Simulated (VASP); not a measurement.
Here is the system:

```
CELL_PARAMETERS angstrom
      0.00000     3.27276     3.27276
      3.27276     0.00000     3.27276
      3.27276     3.27276     0.00000
ATOMIC_POSITIONS crystal
  Cd 0.00000 0.00000 0.00000
  Te 0.25000 0.25000 0.25000
```

Calculation: r2SCAN meta-GGA, VASP's PBE PAW potentials (set 64) (plane waves; VASP). Run with 480 eV cut-off, 8×8×8 Γ-centred mesh, Gaussian smearing of 0.050 eV, potentials Cd Te.

Unless said otherwise, spin-orbit coupling is left out, though it shifts the bands of the heavy elements here.

Each row applies one change to this cell, which was relaxed at other settings and keeps the small stress of the first row; at a fixed cut-off the stress holds a Pulay part, so it need not integrate to ΔE exactly. Stress is in GPa, positive when the cell is compressed; gaps are those on the k-mesh, and 0.00 means metallic.

```
change                      ΔE (meV/atom)    σxx    σyy    σzz  largest shear component, with its sign (GPa)  gap (eV)
--------------------------  -------------  -----  -----  -----  --------------------------------------------  --------
none                                  0.0   0.32   0.32   0.32                                          0.00      1.18
isotropic strain of +0.5 %           -0.1  -0.29  -0.29  -0.29                                          0.00      1.13
isotropic strain of -0.5 %            2.1   0.96   0.96   0.96                                          0.00      1.22
isotropic strain of +1.0 %            1.8  -0.86  -0.86  -0.86                                          0.00      1.08
isotropic strain of -1.0 %            6.4   1.66   1.66   1.66                                          0.00      1.27
isotropic strain of +1.5 %            5.4  -1.37  -1.37  -1.37                                          0.00      1.03
isotropic strain of -1.5 %           13.0   2.42   2.42   2.42                                          0.00      1.32
isotropic strain of +2.0 %           10.9  -1.86  -1.86  -1.86                                          0.00      0.98
isotropic strain of -2.0 %              ?      ?      ?      ?                                             ?         ?
isotropic strain of +2.5 %           17.9  -2.30  -2.30  -2.30                                          0.00      0.94
isotropic strain of -2.5 %              ?      ?      ?      ?                                             ?         ?
isotropic strain of +3.0 %           26.5  -2.71  -2.71  -2.71                                          0.00      0.89
isotropic strain of -3.0 %           47.8   5.03   5.03   5.03                                          0.00      1.48
```

**Question.** Fill in the missing entries.

**Answer.** 
- isotropic strain of -2.5 %, ΔE (meV/atom): 33.6
- isotropic strain of -2.5 %, σxx: 4.10
- isotropic strain of -2.5 %, σyy: 4.10
- isotropic strain of -2.5 %, σzz: 4.10
- isotropic strain of -2.5 %, largest shear component, with its sign (GPa): 0.00
- isotropic strain of -2.5 %, gap (eV): 1.43
- isotropic strain of -2.0 %, ΔE (meV/atom): 22.0
- isotropic strain of -2.0 %, σxx: 3.23
- isotropic strain of -2.0 %, σyy: 3.23
- isotropic strain of -2.0 %, σzz: 3.23
- isotropic strain of -2.0 %, largest shear component, with its sign (GPa): 0.00
- isotropic strain of -2.0 %, gap (eV): 1.38

Failed runs are left out, and for metals the shear rows, which the mesh's noise covers.

The compound is CdTe in the zinc blende structure.
